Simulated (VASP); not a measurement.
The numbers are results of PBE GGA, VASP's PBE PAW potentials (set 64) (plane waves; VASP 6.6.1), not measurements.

VASP input:

**INCAR**
```
SIGMA=0.05   ! width (eV)
LREAL=.FALSE.   ! projection in real space or not
ENCUT=400
LWAVE=.FALSE.
LMAXMIX=4
EDIFF=1E-6   ! SCF stop (eV)
LCHARG=.FALSE.
NELM=100   ! most electronic steps
NELMIN=4
LASPH=.TRUE.   ! aspherical one-centre terms
SYSTEM=ZnSe(110) slab
ISMEAR=0   ! Gaussian
LORBIT=11
GGA=PE
ALGO=Normal
IDIPOL=3
LVHAR=.TRUE.
PREC=Normal
DIPOL=0.5 0.5 0.5
LDIPOL=.TRUE.
```

POSCAR:
```
ZnSe(110) slab
1
    5.7412593462     0.0000000000     0.0000000000
    0.0000000000     4.0596829613     0.0000000000
    0.0000000000     0.0000000000    27.3675666853
Zn Se
6 6
Direct
  0.9440658203   0.0000000000   0.6677656031
  0.5174471316   0.5000000000   0.6158356473
  0.0148128022   0.0000000000   0.5349146844
  0.5148128022   0.5000000000   0.4650853156
  0.0174471316   0.0000000000   0.3841643527
  0.4440658203   0.5000000000   0.3322343969
  0.2656429982   0.0000000000   0.6100610860
  0.7460507440   0.5000000000   0.6919370719
  0.2619805038   0.0000000000   0.4611405806
  0.7619805038   0.5000000000   0.5388594194
  0.2460507440   0.0000000000   0.3080629281
  0.7656429982   0.5000000000   0.3899389140
```

### KPOINTS
```
Automatic mesh
0
Gamma
4 5 1
0 0 0
```

POTCAR, in this order: Zn Se (PBE.64 set). Program: vasp_std. Read from the step before: WAVECAR.

Output of the run:

### OSZICAR
```
       N       E                     dE             d eps       ncg     rms          rms(c)
DAV:   1    -0.352735427472E+02   -0.35274E+02   -0.45012E-05  1344   0.619E-02    0.798E-03
DAV:   2    -0.352735405852E+02    0.21620E-05   -0.14239E-05  1328   0.456E-02    0.482E-03
DAV:   3    -0.352735401414E+02    0.44382E-06   -0.24406E-06   968   0.124E-02    0.335E-03
DAV:   4    -0.352735401357E+02    0.56971E-08   -0.64585E-07   680   0.995E-03
   1 F= -.35273540E+02 E0= -.35273540E+02  d E =-.370229E-11
```

### OUTCAR
```
------------------------ aborting loop because EDIFF is reached ----------------------------------------
  FORCE on cell =-STRESS in cart. coord.  units (eV):
  Direction    XX          YY          ZZ          XY          YZ          ZX
  --------------------------------------------------------------------------------------
  Total       -1.1200905     -1.9132548     -0.6802932      0.0000000      0.0000000      0.0000000
  in kB       -2.8133789     -4.8056034     -1.7087213      0.0000000      0.0000000      0.0000000
  external PRESSURE =      -3.1092345 kB  Pullay stress =       0.0000000 kB
  volume of cell :      637.87
      direct lattice vectors                 reciprocal lattice vectors
     5.741259346  0.000000000  0.000000000     0.174177814  0.000000000  0.000000000
     0.000000000  4.059682961  0.000000000     0.000000000  0.246324654  0.000000000
     0.000000000  0.000000000 27.367566685     0.000000000  0.000000000  0.036539602
 POSITION                                       TOTAL-FORCE (eV/Angst)
 -----------------------------------------------------------------------------------
      5.42013      0.00000     18.27512         0.002095      0.000000     -0.016041
      2.97080      2.02984     16.85392        -0.003150      0.000000     -0.006466
      0.08504      0.00000     14.63931        -0.009001      0.000000      0.019163
      2.95567      2.02984     12.72825        -0.009001      0.000000     -0.019163
      0.10017      0.00000     10.51364        -0.003150      0.000000      0.006466
      2.54950      2.02984      9.09245         0.002095      0.000000      0.016041
      1.52513      0.00000     16.69589        -0.008148      0.000000     -0.006978
      4.28327      2.02984     18.93663         0.005820      0.000000     -0.010220
      1.50410      0.00000     12.62030         0.012384      0.000000     -0.003813
      4.37473      2.02984     14.74727         0.012384      0.000000      0.003813
      1.41264      0.00000      8.43093         0.005820      0.000000      0.010220
      4.39576      2.02984     10.67168        -0.008148      0.000000      0.006978
 -----------------------------------------------------------------------------------
    total drift:                                0.069658     -0.000000     -0.000277
  FREE ENERGIE OF THE ION-ELECTRON SYSTEM (eV)
  ---------------------------------------------------
  free  energy   TOTEN  =       -35.2735401357 eV

  energy  without entropy=      -35.2735401357  energy(sigma->0) =      -35.27354014

 total charge

# of ion       s       p       d       tot
------------------------------------------
    1        0.568   0.381   9.773  10.722
    2        0.524   0.413   9.780  10.718
    3        0.524   0.413   9.781  10.718
    4        0.524   0.413   9.781  10.718
    5        0.524   0.413   9.780  10.718
    6        0.568   0.381   9.773  10.722
    7        1.439   2.406   0.027   3.872
    8        1.455   2.362   0.025   3.841
    9        1.439   2.401   0.026   3.866
   10        1.439   2.401   0.026   3.866
   11        1.455   2.362   0.025   3.841
   12        1.439   2.406   0.027   3.872
--------------------------------------------------
tot         11.900  16.751  58.825  87.476
```
(Selected blocks of OUTCAR.)

The cell is a thin slab with vacuum, built from ZnSe (zinc blende): (110) face.
